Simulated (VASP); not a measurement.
# IrS2 (Fm-3m) in VASP: single point with r2SCAN

Aim: the single point of IrS2 with r2SCAN.

Everything below comes from runs of VASP 6.6.1. Logs are shortened: lines on timing, memory, paths and dates and some standing lists are left out, and cuts for length are marked.

### Step 1. The cell of the first run

The structure is cubic, space group Fm-3m (No. 225). The conventional cell has a = 5.932 Å, b = 5.932 Å, c = 5.932 Å, α = 90.00°, β = 90.00°, γ = 90.00°. Within 3.4 Å of Ir (site symmetry m-3m) lie 8 S at 2.57 Å. Within 3.4 Å of S (site symmetry -43m) lie 4 Ir at 2.57 Å and 6 S at 2.97 Å.

### Step 2. Single point, r2SCAN, collinear spin, zero start

The input, POSCAR:

```
IrS2
1.0
    0.0000000000      2.9659919000      2.9659919000
    2.9659919000      0.0000000000      2.9659919000
    2.9659919000      2.9659919000      0.0000000000
Ir S
1 2
Direct
    0.0000000000      0.0000000000      0.0000000000
    0.2500000000      0.2500000000      0.2500000000
    0.7500000000      0.7500000000      0.7500000000
```

The input, INCAR.step1:

```
ALGO = Normal
EDIFF = 1E-5
ENCUT = 550
GGA = PE
GGA_COMPAT = F
ISMEAR = 0
ISPIN = 2
LASPH = T
LCHARG = F
LMAXMIX = 4
LREAL = F
LWAVE = T
MAGMOM = 0 0 0
NBANDS = 22
NELM = 200
PREC = Accurate
SIGMA = 0.05
```

The input, INCAR.step2:

```
ALGO = Normal
EDIFF = 1E-6
ENCUT = 550
GGA_COMPAT = F
ISIF = 2
ISMEAR = 0
ISPIN = 2
ISTART = 1
LASPH = T
LCHARG = F
LMAXMIX = 4
LMIXTAU = T
LORBIT = 11
LREAL = F
LWAVE = F
MAGMOM = 0 0 0
METAGGA = R2SCAN
NBANDS = 22
NELM = 200
PREC = Accurate
SIGMA = 0.05
```

The input, KPOINTS:

```
k-points
0
Gamma
  6 6 6
```

Potentials or basis: VASP PAW PBE potentials, release 64 (Ir, S).

Run with:

```
> cat potpaw_PBE.64/Ir/POTCAR potpaw_PBE.64/S/POTCAR > POTCAR
> cp INCAR.step1 INCAR
> mpirun -np 1 vasp_std > vasp.out
> cp INCAR.step2 INCAR
> mpirun -np 1 vasp_std > vasp.out
```

OUTCAR:

```text
EDIFF = 1E-6
   ENCUT = 550
   ISIF = 2
   ISMEAR = 0
   ISPIN = 2
   ISTART = 1
   LASPH = T
   LORBIT = 11
   LREAL = F
   METAGGA = R2SCAN
   NELM = 200
   PREC = Accurate

 ion  position               nearest neighbor table
   1  0.000  0.000  0.000-   3 2.57   3 2.57   3 2.57   2 2.57   2 2.57   2 2.57   3 2.57   2 2.57

   2  0.250  0.250  0.250-   1 2.57   1 2.57   1 2.57   1 2.57
   3  0.750  0.750  0.750-   1 2.57   1 2.57   1 2.57   1 2.57

  LATTYP: Found a face centered cubic cell.
 ALAT       =     5.9319838000

  Lattice vectors:

 A1 = (   0.0000000000,   2.9659919000,   2.9659919000)
 A2 = (   2.9659919000,   0.0000000000,   2.9659919000)
 A3 = (   2.9659919000,   2.9659919000,   0.0000000000)

Analysis of symmetry for initial positions (statically):
=====================================================================
 Subroutine PRICEL returns:
 Original cell was already a primitive cell.

 Routine SETGRP: Setting up the symmetry group for a
 face centered cubic supercell.

 Subroutine GETGRP returns: Found 48 space group operations
 (whereof 48 operations were pure point group operations)
 out of a pool of 48 trial point group operations.

The static configuration has the point symmetry O_h .

Analysis of symmetry for dynamics (positions and initial velocities):
=====================================================================
 Subroutine PRICEL returns:
 Original cell was already a primitive cell.

 Routine SETGRP: Setting up the symmetry group for a
 face centered cubic supercell.

 Subroutine GETGRP returns: Found 48 space group operations
 (whereof 48 operations were pure point group operations)
 out of a pool of 48 trial point group operations.

The dynamic configuration has the point symmetry O_h .

Analysis of structural, dynamic, and magnetic symmetry:
=====================================================================
 Subroutine PRICEL returns:
 Original cell was already a primitive cell.

 Routine SETGRP: Setting up the symmetry group for a
 face centered cubic supercell.

 Subroutine GETGRP returns: Found 48 space group operations
 (whereof 48 operations were pure point group operations)
 out of a pool of 48 trial point group operations.

The overall configuration has the point symmetry O_h .

 Subroutine INISYM returns: Found 48 space group operations
 (whereof 48 operations are pure point group operations),
[... 112 lines left out ...]
  Thomas-Fermi vector in A             =   2.344253
   LORBIT       =     11    0 simple, 1 ext, 2 COOP (PROOUT), +10 PAW based schemes
   METAGGA = R2SCAN    functional components
   LHFCALC =     F    Hartree Fock is set to
   AEXX    =    0.0000 exact exchange contribution
   IVDW    =     0    specifies the selected vdW correction
   LEPSILON=     F    determine dielectric tensor
   LRPA    =     F    only Hartree local field effects (RPA)
 spin polarized calculation
 Gauss-broadening in eV      SIGMA  =   0.05
  energy-cutoff  :      550.00
  volume of cell :       52.18
 maximum number of plane-waves:      1544
   NGX = 17   NGY = 17   NGZ = 17

 number of electron      20.9999998 magnetization       0.0000000

 number of electron      20.9999998 magnetization      -0.0000000

 Free energy of the ion-electron system (eV)
  ---------------------------------------------------
  ext. energy  EPLUGINS =         0.00000000
  ---------------------------------------------------
  free energy    TOTEN  =       -68.17075365 eV

  energy without entropy =      -68.17075271  energy(sigma->0) =      -68.17075318

 E-fermi :   7.2965     XC(G=0): -11.8373

 val. band max:        7.1544067139   @ k =  -0.3333   0.5000   0.1667
 cond. band min:       7.4266599421   @ k =   0.5000   0.5000   0.0000
 fundamental gap:      0.2722532283
 Fermi energy:         7.2965349494

 spin component 1

 k-point     1 :       0.0000    0.0000    0.0000
  band No.  band energies     occupation
      1      -9.6149      1.00000
      2      -4.8576      1.00000
      3       0.0177      1.00000
      4       0.0177      1.00000
      5       0.0177      1.00000
      6       3.9925      1.00000
[... 389 lines left out ...]
     21      20.7700      0.00000
     22      21.3630      0.00000
 Fermi energy:         7.2965349494

 spin component 2

 k-point     1 :       0.0000    0.0000    0.0000
  band No.  band energies     occupation
      1      -9.6149      1.00000
      2      -4.8576      1.00000
      3       0.0177      1.00000
      4       0.0177      1.00000
      5       0.0177      1.00000
      6       3.9925      1.00000
[... 389 lines left out ...]
     21      20.7700      0.00000
     22      21.3630      0.00000

------------------------ aborting loop because EDIFF is reached ----------------------------------------

  FORCE on cell =-STRESS in cart. coord.  units (eV):
  Direction    XX          YY          ZZ          XY          YZ          ZX
  --------------------------------------------------------------------------------------
  -------------------------------------------------------------------------------------
  Total       -2.6593060     -2.6593060     -2.6593060     -0.0000000     -0.0000000      0.0000000
  in kB      -81.6467722    -81.6467722    -81.6467722     -0.0000000     -0.0000000      0.0000000
  external PRESSURE =     -81.6467722 kB  Pullay stress =       0.0000000 kB

 VOLUME and BASIS-vectors are now :
 -----------------------------------------------------------------------------
  energy-cutoff  :      550.00
  volume of cell :       52.18
      direct lattice vectors                 reciprocal lattice vectors
     0.000000000  2.965991900  2.965991900    -0.168577669  0.168577669  0.168577669
     2.965991900  0.000000000  2.965991900     0.168577669 -0.168577669  0.168577669
     2.965991900  2.965991900  0.000000000     0.168577669  0.168577669 -0.168577669

 POSITION                                       TOTAL-FORCE (eV/Angst)
 -----------------------------------------------------------------------------------
      0.00000      0.00000      0.00000        -0.000000     -0.000000     -0.000000
      1.48300      1.48300      1.48300         0.000000     -0.000000      0.000000
      4.44899      4.44899      4.44899        -0.000000      0.000000     -0.000000
 -----------------------------------------------------------------------------------
    total drift:                                0.000000     -0.000000      0.000000

  FREE ENERGIE OF THE ION-ELECTRON SYSTEM (eV)
  ---------------------------------------------------
  free  energy   TOTEN  =       -68.1707536460 eV

  energy  without entropy=      -68.1707527124  energy(sigma->0) =      -68.17075318

 total charge

# of ion       s       p       d       tot
------------------------------------------
    1        0.530   0.553   6.932   8.015
    2        1.402   2.176   0.000   3.578
    3        1.402   2.176   0.000   3.578
--------------------------------------------------
tot          3.334   4.905   6.932  15.171

 magnetization (x)

# of ion       s       p       d       tot
------------------------------------------
    1        0.000   0.000   0.000   0.000
    2        0.000   0.000   0.000   0.000
    3        0.000   0.000   0.000   0.000
--------------------------------------------------
tot          0.000   0.000   0.000   0.000
```

OSZICAR.step1:

```text
N       E                     dE             d eps       ncg     rms          rms(c)
DAV:   1     0.133736163086E+03    0.13374E+03   -0.91067E+03  1408   0.880E+02
DAV:   2    -0.794178852404E+01   -0.14168E+03   -0.12958E+03  1528   0.209E+02
DAV:   3    -0.175922114206E+02   -0.96504E+01   -0.94611E+01  1782   0.606E+01
DAV:   4    -0.177560499322E+02   -0.16384E+00   -0.16356E+00  1702   0.814E+00
DAV:   5    -0.177596223131E+02   -0.35724E-02   -0.35718E-02  1848   0.125E+00    0.194E+01
DAV:   6    -0.174577370196E+02    0.30189E+00   -0.53358E+00  1864   0.210E+01    0.134E+01
DAV:   7    -0.169211252916E+02    0.53661E+00   -0.19221E+00  1840   0.134E+01    0.694E+00
DAV:   8    -0.168873535182E+02    0.33772E-01   -0.98112E-02  1744   0.243E+00    0.145E+00
DAV:   9    -0.168860228788E+02    0.13306E-02   -0.62246E-03  2146   0.592E-01    0.305E-01
DAV:  10    -0.168861413966E+02   -0.11852E-03   -0.11161E-03  1576   0.199E-01    0.591E-02
DAV:  11    -0.168861938709E+02   -0.52474E-04   -0.57939E-05  1612   0.549E-02    0.423E-02
DAV:  12    -0.168862096783E+02   -0.15807E-04   -0.13865E-05  1466   0.187E-02    0.234E-02
DAV:  13    -0.168862098173E+02   -0.13901E-06   -0.58598E-06  1356   0.151E-02
   1 F= -.16886210E+02 E0= -.16886208E+02  d E =-.333229E-05  mag=    -0.0000
```

Wall time 1.7 min (1 thread of Intel Xeon (Emerald Rapids), shared host); peak memory 0.24 GiB.

What came out:

| Property | Result |
| --- | --- |
| Free energy | -68.1708 eV |
| Pressure | -8.2 GPa |
| Net moment | 0.00 μB per cell |
| Valence electrons inside the program's atomic spheres | Ir 8.02; S 3.58 |

Levels at points of the mesh, in eV from the Fermi level:
Spin up:
```tsv
k point	band 6	band 7	band 8	band 9	band 10	band 11	band 12	band 13	band 14	band 15
(0.00, 0.00, 0.00)	-3.30	-3.30	-1.51	-1.51	-1.51	1.64	1.64	1.64	4.06	4.12
(0.50, 0.00, 0.00)	-4.01	-4.01	-3.87	-3.01	-3.01	-1.06	1.53	1.53	5.95	6.79
(0.50, 0.50, 0.00)	-4.39	-4.39	-3.22	-2.68	-1.12	0.13	1.80	1.80	3.38	7.46
```
Spin down:
| k point | band 6 | band 7 | band 8 | band 9 | band 10 | band 11 | band 12 | band 13 | band 14 | band 15 |
| --- | --- | --- | --- | --- | --- | --- | --- | --- | --- | --- |
| (0.00, 0.00, 0.00) | -3.30 | -3.30 | -1.51 | -1.51 | -1.51 | 1.64 | 1.64 | 1.64 | 4.06 | 4.12 |
| (0.50, 0.00, 0.00) | -4.01 | -4.01 | -3.87 | -3.01 | -3.01 | -1.06 | 1.53 | 1.53 | 5.95 | 6.79 |
| (0.50, 0.50, 0.00) | -4.39 | -4.39 | -3.22 | -2.68 | -1.12 | 0.13 | 1.80 | 1.80 | 3.38 | 7.46 |

Caveat: the cell stands under tension; no moment was typed at the start, so none could form; the PAW data sets were made with another functional, which shifts forces and pressure a little; spin-orbit coupling is left out, which moves the levels of the heavy elements.
